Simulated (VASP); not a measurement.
# BaTiO3 with PBE: from relaxation to properties, part 4 of 9

How well does PBE reproduce what experiment finds for BaTiO3? The cell is relaxed first, and properties follow on it. The start is a cell from a database of measured crystal structures.

VASP 6.6.1, plane waves and PAW; the level of theory is named at each step.

Still holding for the runs below: With imaginary modes the cell is no minimum, so the ionic parts of its dielectric, piezoelectric and elastic tensors have no meaning.

So far, gap on the k-mesh (eV): step 2 (full relaxation (PBE)) 1.87; step 3 (second relaxation) 1.87; step 4 (density, ELF and potential (PBE)) 1.87; step 6 (density of states (PBE)) 1.77. The relaxed cell has a = 3.999, c = 4.217 Å (conventional setting).

## Step 7: Zone-centre phonons (PBE)

Level of this step: PBE; plane waves and PAW (Ba_sv, Ti_sv, O) (VASP).

Zone-centre modes test whether the atoms sit at a minimum within this cell. IBRION = 8 takes the force constants from linear response, which needs tightly converged orbitals.

File INCAR:

```
SYSTEM = BaTiO3
PREC = Accurate
ENCUT = 520
EDIFF = 1E-08
NELM = 100
ISMEAR = 0
SIGMA = 0.05
LREAL = .FALSE.
ALGO = Normal
GGA = PE
NBANDS = 26
LASPH = .TRUE.
LORBIT = 11
LWAVE = .FALSE.
LCHARG = .FALSE.
KPAR = 4
IBRION = 8
LEPSILON = .TRUE.
ISIF = 2
```

File POSCAR:

```
BaTiO3
1.0
    3.9987178624      0.0000000000      0.0000000000
    0.0000000000      3.9987178624      0.0000000000
    0.0000000000      0.0000000000      4.2173231794
Ba Ti O
1 1 3
Direct
    0.0000000000      0.0000000000      0.0129689622
    0.5000000000      0.5000000000      0.5319687985
    0.5000000000      0.5000000000      0.9627634873
    0.5000000000      0.0000000000      0.4846493760
    0.0000000000      0.5000000000      0.4846493760
```

File KPOINTS:

```
Automatic mesh
0
Gamma
11 11 10
0 0 0
```

PAW data sets: Ba_sv, Ti_sv and O (PBE family, release 64).

Launch:

```sh
mpirun -np 4 vasp_std
```

The program printed:

```text
[... set-up lines as in an earlier step ...]
 entering main loop
       N       E                     dE             d eps       ncg     rms          rms(c)
DAV:   1     0.448872379735E+03    0.44887E+03   -0.21076E+04  6552   0.166E+03
DAV:   2    -0.316674293502E+01   -0.45204E+03   -0.43677E+03  7900   0.454E+02
DAV:   3    -0.485571061464E+02   -0.45390E+02   -0.45118E+02  9094   0.141E+02
DAV:   4    -0.506833937351E+02   -0.21263E+01   -0.21230E+01  9886   0.268E+01
DAV:   5    -0.507572330612E+02   -0.73839E-01   -0.73825E-01  9034   0.369E+00    0.231E+01
DAV:   6    -0.402750918812E+02    0.10482E+02   -0.67587E+01 10152   0.722E+01    0.102E+01
DAV:   7    -0.402425583581E+02    0.32534E-01   -0.13265E+01  9020   0.270E+01    0.686E+00
DAV:   8    -0.400439829050E+02    0.19858E+00   -0.74722E-01  8746   0.789E+00    0.355E+00
DAV:   9    -0.400651441748E+02   -0.21161E-01   -0.39416E-01  9724   0.569E+00    0.148E+00
DAV:  10    -0.400485888905E+02    0.16555E-01   -0.12844E-01  8980   0.364E+00    0.552E-01
DAV:  11    -0.400453169785E+02    0.32719E-02   -0.11716E-02  9276   0.875E-01    0.269E-01
DAV:  12    -0.400446770931E+02    0.63989E-03   -0.47232E-03  7548   0.395E-01    0.471E-02
DAV:  13    -0.400446751984E+02    0.18947E-05   -0.27894E-04  7774   0.131E-01    0.235E-02
DAV:  14    -0.400446717389E+02    0.34595E-05   -0.49409E-05  9630   0.582E-02    0.162E-02
DAV:  15    -0.400446712630E+02    0.47588E-06   -0.19924E-05  9414   0.455E-02    0.630E-03
DAV:  16    -0.400446711048E+02    0.15815E-06   -0.18771E-06  7374   0.115E-02    0.152E-03
DAV:  17    -0.400446711187E+02   -0.13886E-07   -0.97010E-08 10586   0.212E-03    0.789E-04
DAV:  18    -0.400446711115E+02    0.72323E-08   -0.56266E-08  7314   0.168E-03
   1 F= -.40044671E+02 E0= -.40044671E+02  d E =-.273008E-17
 Linear response reoptimize wavefunctions to high precision
DAV:   1    -0.400446711092E+02    0.22451E-08   -0.35316E-09  5122   0.464E-04
DAV:   2    -0.400446711093E+02   -0.37289E-10   -0.42630E-10  4016   0.155E-04
 Linear response G [H, r] |phi>, progress :
  Direction:   1
       N       E                     dE             d eps       ncg     rms
RMM:   1    -0.131379584498E+03   -0.13138E+03   -0.19892E+03  9779   0.687E+02
RMM:   2    -0.142968048130E+03   -0.11588E+02   -0.10107E+02 12040   0.565E+01
RMM:   3    -0.146439295983E+03   -0.34712E+01   -0.29295E+01 16230   0.182E+01
RMM:   4    -0.147045344692E+03   -0.60605E+00   -0.73179E+00 16822   0.836E+00
RMM:   5    -0.147269339983E+03   -0.22400E+00   -0.27547E+00 17390   0.457E+00
RMM:   6    -0.147374483579E+03   -0.10514E+00   -0.12499E+00 17371   0.271E+00
RMM:   7    -0.147418671122E+03   -0.44188E-01   -0.60582E-01 17521   0.175E+00
RMM:   8    -0.147438904569E+03   -0.20233E-01   -0.25206E-01 17520   0.114E+00
RMM:   9    -0.147449748445E+03   -0.10844E-01   -0.88992E-02 17425   0.783E-01
RMM:  10    -0.147457746872E+03   -0.79984E-02   -0.99255E-02 17205   0.556E-01
RMM:  11    -0.147464241903E+03   -0.64950E-02   -0.72279E-02 16974   0.390E-01
RMM:  12    -0.147466159476E+03   -0.19176E-02   -0.51879E-02 16903   0.280E-01
RMM:  13    -0.147467974899E+03   -0.18154E-02   -0.26405E-02 16816   0.203E-01
RMM:  14    -0.147469067864E+03   -0.10930E-02   -0.18644E-02 16750   0.150E-01
RMM:  15    -0.147469706233E+03   -0.63837E-03   -0.17606E-02 16646   0.112E-01
RMM:  16    -0.147469675170E+03    0.31064E-04   -0.88410E-03 16545   0.855E-02
RMM:  17    -0.147469937031E+03   -0.26186E-03   -0.61954E-03 16455   0.672E-02
RMM:  18    -0.147469931523E+03    0.55081E-05   -0.36952E-03 16350   0.546E-02
RMM:  19    -0.147470071399E+03   -0.13988E-03   -0.31321E-03 16282   0.459E-02
RMM:  20    -0.147470044943E+03    0.26456E-04   -0.26468E-03 16122   0.397E-02
RMM:  21    -0.147470086025E+03   -0.41081E-04   -0.22369E-03 16002   0.352E-02
RMM:  22    -0.147470095009E+03   -0.89848E-05   -0.15702E-03 15952   0.318E-02
RMM:  23    -0.147470117631E+03   -0.22622E-04   -0.80701E-04 15885   0.291E-02
RMM:  24    -0.147470111155E+03    0.64760E-05   -0.10339E-03 15852   0.271E-02
RMM:  25    -0.147470133083E+03   -0.21928E-04   -0.82245E-04 15795   0.256E-02
RMM:  26    -0.147470128194E+03    0.48889E-05   -0.56896E-04 15799   0.245E-02
RMM:  27    -0.147470135859E+03   -0.76651E-05   -0.88240E-04 15779   0.235E-02
RMM:  28    -0.147470136148E+03   -0.28810E-06   -0.61173E-04 15769   0.228E-02
RMM:  29    -0.147470139692E+03   -0.35441E-05   -0.68602E-04 15803   0.222E-02
 Linear response G [H, r] |phi>, progress :
  Direction:   2
       N       E                     dE             d eps       ncg     rms
RMM:   1    -0.131986162225E+03   -0.13199E+03   -0.13823E+03  9671   0.712E+02
RMM:   2    -0.154814246596E+03   -0.22828E+02   -0.11751E+02 11918   0.592E+01
RMM:   3    -0.159614716589E+03   -0.48005E+01   -0.39137E+01 15709   0.196E+01
RMM:   4    -0.160438383902E+03   -0.82367E+00   -0.97621E+00 16372   0.876E+00
RMM:   5    -0.160648554569E+03   -0.21017E+00   -0.32512E+00 16897   0.476E+00
RMM:   6    -0.160766863964E+03   -0.11831E+00   -0.14829E+00 16808   0.270E+00
RMM:   7    -0.160807123734E+03   -0.40260E-01   -0.57827E-01 16944   0.166E+00
RMM:   8    -0.160827539454E+03   -0.20416E-01   -0.49499E-01 17049   0.102E+00
RMM:   9    -0.160838163414E+03   -0.10624E-01   -0.17647E-01 16951   0.671E-01
RMM:  10    -0.160843028339E+03   -0.48649E-02   -0.14844E-01 16739   0.461E-01
RMM:  11    -0.160845606086E+03   -0.25777E-02   -0.85643E-02 16347   0.320E-01
RMM:  12    -0.160849124630E+03   -0.35185E-02   -0.83097E-02 16129   0.227E-01
RMM:  13    -0.160851326412E+03   -0.22018E-02   -0.72555E-02 15981   0.165E-01
RMM:  14    -0.160851939496E+03   -0.61308E-03   -0.56807E-02 15855   0.122E-01
RMM:  15    -0.160852732084E+03   -0.79259E-03   -0.51497E-02 15801   0.920E-02
RMM:  16    -0.160852916888E+03   -0.18480E-03   -0.40249E-02 15670   0.724E-02
RMM:  17    -0.160853123804E+03   -0.20692E-03   -0.33699E-02 15572   0.588E-02
RMM:  18    -0.160853195133E+03   -0.71330E-04   -0.25938E-02 15487   0.494E-02
RMM:  19    -0.160853297077E+03   -0.10194E-03   -0.17670E-02 15390   0.427E-02
RMM:  20    -0.160853306494E+03   -0.94171E-05   -0.95690E-03 15331   0.377E-02
RMM:  21    -0.160853360873E+03   -0.54379E-04   -0.38841E-03 15283   0.341E-02
RMM:  22    -0.160853370554E+03   -0.96814E-05   -0.27103E-03 15212   0.317E-02
RMM:  23    -0.160853369592E+03    0.96214E-06   -0.10648E-03 15197   0.299E-02
RMM:  24    -0.160853377901E+03   -0.83093E-05   -0.12395E-03 15201   0.286E-02
RMM:  25    -0.160853379989E+03   -0.20878E-05   -0.81617E-04 15148   0.276E-02
RMM:  26    -0.160853385795E+03   -0.58057E-05   -0.10361E-03 15165   0.269E-02
[...]
RMM:  13    -0.374976131209E+00   -0.24319E-06   -0.54568E-06 16045   0.146E-03    0.170E-04
RMM:  14    -0.374976197699E+00   -0.66490E-07   -0.22561E-06 15962   0.951E-04    0.914E-05
RMM:  15    -0.374976293240E+00   -0.95541E-07   -0.19757E-06 15929   0.706E-04    0.462E-05
RMM:  16    -0.374976346029E+00   -0.52789E-07   -0.33665E-07 15973   0.562E-04    0.908E-06
RMM:  17    -0.374976326140E+00    0.19890E-07   -0.59883E-07 16344   0.477E-04    0.159E-05
RMM:  18    -0.374976326827E+00   -0.68753E-09   -0.35903E-07 16244   0.435E-04    0.108E-05
RMM:  19    -0.374976329054E+00   -0.22268E-08   -0.28495E-07 15901   0.412E-04    0.203E-05
RMM:  20    -0.374976328772E+00    0.28171E-09   -0.13966E-07 15725   0.400E-04    0.145E-05
RMM:  21    -0.374976327190E+00    0.15817E-08   -0.27818E-07 16000   0.393E-04    0.119E-05
RMM:  22    -0.374976324322E+00    0.28683E-08   -0.30055E-08 16111   0.388E-04    0.808E-06
 first order change of Fermi-energy  -0.42351E+00
 force on displaced ion       3 direction 3 :   0.000  -0.000 -15.855
 Born effective charge ion    3 direction 3 :   0.000   0.000  -4.042
 Linear response progress:
  Degree of freedom:   7/  9
       N       E                     dE             d eps       ncg     rms          rms(c)
RMM:   1    -0.374203317444E+00   -0.37420E+00    0.22104E-01 35225   0.273E+00
RMM:   2    -0.366863319149E+00    0.73400E-02   -0.17464E-02 31655   0.479E-01    0.103E-01
RMM:   3    -0.368482963370E+00   -0.16196E-02   -0.29813E-03 35714   0.183E-01    0.527E-02
RMM:   4    -0.370126181272E+00   -0.16432E-02   -0.89064E-04 34372   0.121E-01    0.170E-02
RMM:   5    -0.370238481429E+00   -0.11230E-03   -0.26364E-04 41262   0.476E-02    0.561E-03
RMM:   6    -0.370284581269E+00   -0.46100E-04   -0.93038E-05 42569   0.247E-02    0.209E-03
RMM:   7    -0.370258883463E+00    0.25698E-04   -0.51029E-05 41753   0.150E-02    0.120E-03
RMM:   8    -0.370270512355E+00   -0.11629E-04   -0.22201E-05 42205   0.968E-03    0.556E-04
RMM:   9    -0.370276301927E+00   -0.57896E-05   -0.24224E-05 42696   0.657E-03    0.339E-04
RMM:  10    -0.370277670459E+00   -0.13685E-05   -0.18632E-05 41528   0.470E-03    0.121E-04
RMM:  11    -0.370279133299E+00   -0.14628E-05   -0.62757E-06 43148   0.334E-03    0.122E-04
RMM:  12    -0.370280544378E+00   -0.14111E-05   -0.50084E-06 41243   0.253E-03    0.855E-05
RMM:  13    -0.370281236165E+00   -0.69179E-06   -0.20964E-06 41684   0.197E-03    0.409E-05
RMM:  14    -0.370280854650E+00    0.38151E-06   -0.37708E-06 40846   0.157E-03    0.648E-05
RMM:  15    -0.370281103145E+00   -0.24850E-06   -0.16737E-06 42906   0.126E-03    0.598E-05
RMM:  16    -0.370281406613E+00   -0.30347E-06   -0.21840E-06 41132   0.106E-03    0.367E-05
RMM:  17    -0.370281628062E+00   -0.22145E-06   -0.15035E-06 42425   0.916E-04    0.249E-05
RMM:  18    -0.370282070845E+00   -0.44278E-06   -0.16103E-06 40482   0.825E-04    0.996E-06
RMM:  19    -0.370281947727E+00    0.12312E-06   -0.13868E-06 41400   0.738E-04    0.167E-05
RMM:  20    -0.370281959148E+00   -0.11421E-07   -0.11811E-06 43281   0.673E-04    0.227E-05
RMM:  21    -0.370282016510E+00   -0.57362E-07   -0.11916E-06 41898   0.630E-04    0.244E-05
RMM:  22    -0.370282026068E+00   -0.95584E-08   -0.10549E-06 42479   0.597E-04    0.267E-05
RMM:  23    -0.370282053249E+00   -0.27181E-07   -0.11007E-06 42089   0.572E-04    0.277E-05
RMM:  24    -0.370282058395E+00   -0.51461E-08   -0.87976E-07 40013   0.552E-04    0.306E-05
RMM:  25    -0.370282070876E+00   -0.12481E-07   -0.91190E-07 40940   0.537E-04    0.335E-05
RMM:  26    -0.370282095169E+00   -0.24293E-07   -0.72390E-07 41181   0.524E-04    0.356E-05
RMM:  27    -0.370282154101E+00   -0.58932E-07   -0.75330E-07 42069   0.515E-04    0.364E-05
 first order change of Fermi-energy  -0.48885E-05
 force on displaced ion       4 direction 1 :  -5.322   0.000   0.000
 Born effective charge ion    4 direction 1 :  -2.095   0.000  -0.000
 Linear response progress:
  Degree of freedom:   8/  9
       N       E                     dE             d eps       ncg     rms          rms(c)
RMM:   1    -0.380167428508E+00   -0.38017E+00    0.25012E-01 39315   0.313E+00
RMM:   2    -0.370334342374E+00    0.98331E-02   -0.15554E-02 32299   0.753E-01    0.166E-01
RMM:   3    -0.372566323924E+00   -0.22320E-02   -0.63489E-03 36289   0.303E-01    0.881E-02
RMM:   4    -0.374608909473E+00   -0.20426E-02   -0.22830E-03 36307   0.202E-01    0.297E-02
RMM:   5    -0.374983382401E+00   -0.37447E-03   -0.49857E-04 42251   0.846E-02    0.863E-03
RMM:   6    -0.375007095829E+00   -0.23713E-04   -0.12046E-04 42826   0.365E-02    0.456E-03
RMM:   7    -0.374965884964E+00    0.41211E-04   -0.25329E-05 40766   0.184E-02    0.151E-03
RMM:   8    -0.374960074362E+00    0.58106E-05   -0.10735E-05 41908   0.959E-03    0.553E-04
RMM:   9    -0.374967195989E+00   -0.71216E-05   -0.12577E-05 41558   0.490E-03    0.419E-04
RMM:  10    -0.374969040530E+00   -0.18445E-05   -0.44805E-06 42176   0.285E-03    0.174E-04
RMM:  11    -0.374967851038E+00    0.11895E-05   -0.55648E-06 43303   0.168E-03    0.624E-05
RMM:  12    -0.374967055530E+00    0.79551E-06   -0.21920E-06 43201   0.108E-03    0.709E-05
RMM:  13    -0.374966701899E+00    0.35363E-06   -0.17914E-06 42117   0.759E-04    0.252E-05
RMM:  14    -0.374966503818E+00    0.19808E-06   -0.48470E-07 43284   0.599E-04    0.144E-05
RMM:  15    -0.374966458914E+00    0.44904E-07   -0.31495E-07 43944   0.499E-04    0.136E-05
RMM:  16    -0.374966439291E+00    0.19623E-07    0.88753E-08 42711   0.451E-04    0.940E-06
RMM:  17    -0.374966424035E+00    0.15256E-07   -0.82962E-08 42736   0.423E-04    0.194E-06
RMM:  18    -0.374966405413E+00    0.18623E-07    0.36103E-08 43637   0.407E-04    0.273E-06
RMM:  19    -0.374966413964E+00   -0.85515E-08   -0.94983E-08 42514   0.398E-04    0.182E-06
 first order change of Fermi-energy  -0.31802E-04
 force on displaced ion       4 direction 2 :   0.000  -5.621  -0.007
 Born effective charge ion    4 direction 2 :   0.000  -5.566   0.001
 Linear response progress:
  Degree of freedom:   9/  9
       N       E                     dE             d eps       ncg     rms          rms(c)
RMM:   1    -0.376269442857E+00   -0.37627E+00    0.20466E-01 23456   0.276E+00
RMM:   2    -0.367704253638E+00    0.85652E-02   -0.15822E-02 20691   0.556E-01    0.113E-01
RMM:   3    -0.369353315776E+00   -0.16491E-02   -0.26585E-03 22824   0.184E-01    0.584E-02
RMM:   4    -0.370905628853E+00   -0.15523E-02   -0.90673E-04 22622   0.126E-01    0.203E-02
RMM:   5    -0.371036602792E+00   -0.13097E-03   -0.27336E-04 26156   0.515E-02    0.129E-02
RMM:   6    -0.371091755837E+00   -0.55153E-04   -0.10608E-04 25670   0.319E-02    0.527E-03
RMM:   7    -0.371094551943E+00   -0.27961E-05   -0.68372E-05 27229   0.196E-02    0.213E-03
RMM:   8    -0.371096231422E+00   -0.16795E-05   -0.28639E-05 27459   0.121E-02    0.130E-03
RMM:   9    -0.371090194512E+00    0.60369E-05   -0.31560E-05 27471   0.831E-03    0.508E-04
RMM:  10    -0.371091860069E+00   -0.16656E-05   -0.11538E-05 27895   0.592E-03    0.307E-04
RMM:  11    -0.371093168531E+00   -0.13085E-05   -0.33289E-06 26742   0.439E-03    0.142E-04
RMM:  12    -0.371094124777E+00   -0.95625E-06   -0.17812E-06 27707   0.335E-03    0.805E-05
RMM:  13    -0.371094576449E+00   -0.45167E-06   -0.50359E-07 27644   0.265E-03    0.564E-05
RMM:  14    -0.371095118800E+00   -0.54235E-06   -0.17745E-06 28110   0.213E-03    0.360E-05
RMM:  15    -0.371095347214E+00   -0.22841E-06   -0.55861E-07 28334   0.175E-03    0.548E-05
RMM:  16    -0.371095044828E+00    0.30239E-06   -0.10064E-06 26165   0.150E-03    0.125E-04
RMM:  17    -0.371095341720E+00   -0.29689E-06   -0.11857E-06 26701   0.129E-03    0.118E-04
RMM:  18    -0.371095406459E+00   -0.64740E-07   -0.10255E-06 28230   0.113E-03    0.131E-04
RMM:  19    -0.371095464848E+00   -0.58389E-07   -0.12086E-06 27539   0.101E-03    0.140E-04
 first order change of Fermi-energy   0.26493E+00
 force on displaced ion       4 direction 3 :   0.000   0.000  -5.222
 Born effective charge ion    4 direction 3 :   0.000   0.000  -1.845
 Born effective charges drift removed
 Linear response finished
```

Wall time 39 min (4 MPI ranks of Intel Xeon 6975P-C (Granite Rapids), shared host); peak memory 5.4 GiB.

(Part 4 of 9 ends here.)

[Lines on the potential files, build, host, timing and source positions are cut from VASP's logs without a mark.]

[Logs are printed without paths, hosts, clocks, repeated set-up lines and the standing remarks that a program may print on its own settings, such as how far it seeks lower states.]

[Hosts, paths, dates, database ids (printed as entryN), source tags and the programs' standing remarks are cut or masked in the printed files.]

[A measured line is paired with the nearest computed mode of its activity, which favours agreement.]

[In band tables of VASP the shares of atoms and orbitals are scaled to a sum of 1 inside the atoms' spheres.]
